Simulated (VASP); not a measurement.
# WSeS in VASP: single point with PBEsol+D4

Aim: the single point of WSeS with PBEsol+D4.

Everything below comes from runs of VASP 6.6.1. Logs are shortened: lines on timing, memory, paths and dates and some standing lists are left out, and cuts for length are marked.

## 1. The cell of the first run

The cell holds a sheet with vacuum, 3 atoms: a = 3.189 Å, b = 3.189 Å, c = 30.200 Å, α = 90.00°, β = 90.00°, γ = 120.00°.

## 2. Single point, PBEsol+D4

Contents of INCAR:

```
ALGO = Normal
DIPOL = 0.5 0.5 0.284
EDIFF = 1E-6
ENCUT = 400
GGA = PS
GGA_COMPAT = False
IDIPOL = 3
ISIF = 2
ISMEAR = 0
IVDW = 13
LASPH = True
LCHARG = True
LDIPOL = True
LELF = True
LREAL = False
LVACPOTAV = True
LVHAR = True
LWAVE = False
NBANDS = 20
NELM = 120
NELMDL = -8
PREC = Accurate
SIGMA = 0.03
```

Contents of KPOINTS:

```
k-points
0
Gamma
  12 12 1
```

Contents of POSCAR:

```
WSeS
1.0
    3.1894746844      0.0000000000      0.0000000000
   -1.5947373422      2.7621661014      0.0000000000
    0.0000000000      0.0000000000     30.1999999990
S W Se
1 1 1
Direct
    0.6666666667      0.3333333333      0.2311691724
    0.3333333333      0.6666666667      0.2820874847
    0.6666666667      0.3333333333      0.3387300979
```

Potentials or basis: VASP PAW PBE potentials, release 64 (S, W_sv, Se).

On the command line:

```console
cat potpaw_PBE.64/S/POTCAR potpaw_PBE.64/W_sv/POTCAR potpaw_PBE.64/Se/POTCAR > POTCAR
mpirun -np 1 vasp_std > vasp.out
```

OUTCAR:

```text
EDIFF = 1E-6
   ENCUT = 400
   GGA = PS
   ISIF = 2
   ISMEAR = 0
   IVDW = 13
   LASPH = True
   LREAL = False
   NELM = 120
   NELMDL = -8
   PREC = Accurate

 ion  position               nearest neighbor table
   1  0.667  0.333  0.231-   2 2.40   2 2.40   2 2.40
   2  0.333  0.667  0.282-   1 2.40   1 2.40   1 2.40   3 2.51   3 2.51   3 2.51
   3  0.667  0.333  0.339-   2 2.51   2 2.51   2 2.51

  LATTYP: Found a hexagonal cell.
 ALAT       =     3.1894746844
 C/A-ratio  =     9.4686438951

  Lattice vectors:

 A1 = (   3.1894746844,   0.0000000000,   0.0000000000)
 A2 = (  -1.5947373422,   2.7621661014,   0.0000000000)
 A3 = (   0.0000000000,   0.0000000000,  30.1999999990)

Analysis of symmetry for initial positions (statically):
=====================================================================
 Subroutine PRICEL returns:
 Original cell was already a primitive cell.

 Routine SETGRP: Setting up the symmetry group for a
 hexagonal supercell.

 Subroutine GETGRP returns: Found  6 space group operations
 (whereof  6 operations were pure point group operations)
 out of a pool of 24 trial point group operations.

The static configuration has the point symmetry C_3v.

Analysis of symmetry for dynamics (positions and initial velocities):
=====================================================================
 Subroutine PRICEL returns:
 Original cell was already a primitive cell.

 Routine SETGRP: Setting up the symmetry group for a
 hexagonal supercell.

 Subroutine GETGRP returns: Found  6 space group operations
 (whereof  6 operations were pure point group operations)
 out of a pool of 24 trial point group operations.

The dynamic configuration has the point symmetry C_3v.

 Subroutine INISYM returns: Found  6 space group operations
 (whereof  6 operations are pure point group operations),
 and found     1 'primitive' translations

----------------------------------------------------------------------------------------

                                     Primitive cell

  volume of cell :     266.0577

  direct lattice vectors                    reciprocal lattice vectors
     3.189474684  0.000000000  0.000000000     0.313531255  0.181017354  0.000000000
    -1.594737342  2.762166101  0.000000000     0.000000000  0.362034709  0.000000000
     0.000000000  0.000000000 30.199999999     0.000000000  0.000000000  0.033112583

  length of vectors
[... 79 lines left out ...]
   LREAL  =      F    real-space projection
   EDIFFG = 0.1E-04   stopping-criterion for IOM
   NSW    =      0    number of steps for IOM
   IBRION =     -1    ionic relax: 0-MD 1-quasi-New 2-CG
   NFREE  =      0    steps in history (QN), initial steepest desc. (CG)
   ISIF   =      2    stress and relaxation
   ISYM   =      2    0-nonsym 1-usesym 2-fastsym
   POTIM  = 0.5000    time-step for ionic-motion
   TEBEG  =    0.0;   TEEND  =   0.0 temperature during run
   PSTRESS=    0.0 pullay stress
   NELECT =      26.0000    total number of electrons
   NUPDOWN=      -1.0000    fix difference up-down
   EMIN   =  10.00;   EMAX   =-10.00  energy-range for DOS
   EFERMI =   0.00;   METHOD = LEGACY
   ISMEAR =     0;   SIGMA  =   0.03  broadening in eV -4-tet -1-fermi 0-gaus
   EFERMI_NEDOS =   21; number of points for ismear=-14 and -15
   IALGO  =     38    algorithm
   IMIX   =      4    mixing-type and parameters
     AMIX     =   0.40;   BMIX     =  1.00
     AMIX_MAG =   1.60;   BMIX_MAG =  1.00
  volume/ion in A,a.u.               =      88.69       598.48
  Fermi-wavevector in a.u.,A,eV,Ry     =   0.754062  1.424971  7.736411  0.568610
  Thomas-Fermi vector in A             =   1.851644
   LORBIT       =      0    0 simple, 1 ext, 2 COOP (PROOUT), +10 PAW based schemes
   GGA     = PS    functional components
   LHFCALC =     F    Hartree Fock is set to
   AEXX    =    0.0000 exact exchange contribution
   IVDW    =    13    specifies the selected vdW correction
   LEPSILON=     F    determine dielectric tensor
   LRPA    =     F    only Hartree local field effects (RPA)
 non-spin polarized calculation
 Gauss-broadening in eV      SIGMA  =   0.03
  energy-cutoff  :      400.00
  volume of cell :      266.06
 maximum number of plane-waves:      4876
 NGX is ok and might be reduce to    24
   NGX = 11   NGY = 11   NGZ = 99

 number of electron      25.9999999 magnetization

 dipolmoment           0.000000      0.000000     -0.033222 electrons x Angstroem

 Free energy of the ion-electron system (eV)
  ---------------------------------------------------
  ext. energy  EPLUGINS =         0.00000000
  ---------------------------------------------------
  free energy    TOTEN  =       -24.20897707 eV

  energy without entropy =      -24.20897707  energy(sigma->0) =      -24.20897707

 E-fermi :  -2.6231     XC(G=0):  -2.6708

 val. band max:       -2.9345575332   @ k =   0.3333   0.3333   0.0000
 cond. band min:      -1.1284607490   @ k =   0.1667   0.1667   0.0000
 fundamental gap:      1.8060967843
 Fermi energy:        -2.6230555228

 k-point     1 :       0.0000    0.0000    0.0000
  band No.  band energies     occupation
      1     -76.8049      2.00000
      2     -41.0932      2.00000
      3     -40.8988      2.00000
      4     -40.8988      2.00000
      5     -17.9193      2.00000
      6     -16.3422      2.00000
[... 426 lines left out ...]
     19       4.0181      0.00000
     20       6.2422      0.00000

------------------------ aborting loop because EDIFF is reached ----------------------------------------

  DFT-D4 for vdW energy calculation

  Edisp (eV):   -0.55487

  FORCE on cell =-STRESS in cart. coord.  units (eV):
  Direction    XX          YY          ZZ          XY          YZ          ZX
  --------------------------------------------------------------------------------------
  -------------------------------------------------------------------------------------
  Total       0.08636     0.08636     0.11988    -0.00000    -0.00000     0.00000
  in kB       0.52003     0.52003     0.72188    -0.00000    -0.00000     0.00000
  external pressure =        0.59 kB  Pullay stress =        0.00 kB

 VOLUME and BASIS-vectors are now :
 -----------------------------------------------------------------------------
  energy-cutoff  :      400.00
  volume of cell :      266.06
      direct lattice vectors                 reciprocal lattice vectors
     3.189474684  0.000000000  0.000000000     0.313531255  0.181017354  0.000000000
    -1.594737342  2.762166101  0.000000000     0.000000000  0.362034709  0.000000000
     0.000000000  0.000000000 30.199999999     0.000000000  0.000000000  0.033112583

 POSITION                                       TOTAL-FORCE (eV/Angst)
 -----------------------------------------------------------------------------------
      1.59474      0.92072      6.98131        -0.000000     -0.000000     -0.020717
     -0.00000      1.84144      8.51904         0.000000      0.000000     -0.040845
      1.59474      0.92072     10.22965         0.000000     -0.000000      0.061562
 -----------------------------------------------------------------------------------
    total drift:                                0.000000     -0.000000     -0.000570

  FREE ENERGIE OF THE ION-ELECTRON SYSTEM (eV)
  ---------------------------------------------------
  free  energy   TOTEN  =       -24.7638509070 eV

  energy  without entropy=      -24.7638509070  energy(sigma->0) =      -24.76385091

 vacuum level on the upper side and lower side of the slab         2.152         2.835
```

stdout:

```text
POSCAR found type information on POSCAR S W Se
 POSCAR found :  3 types and       3 ions
 scaLAPACK will be used
 -----------------------------------------------------------------------------
|                                                                             |
[... 23 lines left out ...]
|     field-free region was found. Please increase the size of  your cell     |
|     in the dimension of the dipole correction to obtain accurate            |
|     workfunction values.                                                    |
|                                                                             |
 -----------------------------------------------------------------------------
```

Run time: 3.8 min. Hardware: 1 thread of Intel Xeon 8481C, shared host; peak memory 0.35 GiB.

What came out:

| Quantity | Value |
| --- | --- |
| Free energy | -24.7639 eV |
| Largest force | 0.062 eV/Å |
| Band gap on the k mesh | 1.81 eV (least direct gap 1.91 eV) |
| Dispersion energy per atom | -0.185 eV |

Forces on the atoms (eV/Å):
```
S    0.000  0.000 -0.021
W    0.000  0.000 -0.041
Se   0.000  0.000  0.062
```

Levels at points of the mesh, in eV from the valence-band top:
```tsv
k point	band 9	band 10	band 11	band 12	band 13	band 14	band 15	band 16	band 17	band 18
(0.00, 0.00, 0.00)	-2.66	-2.36	-1.18	-1.18	-0.21	3.08	3.08	3.37	3.37	4.56
(0.50, 0.00, 0.00)	-4.36	-3.22	-2.22	-0.96	-0.89	2.87	3.11	3.95	4.76	4.96
```

Caveat: the PAW data sets were made with another functional, which shifts forces and pressure a little; spin-orbit coupling is left out, which moves the levels of the heavy elements.
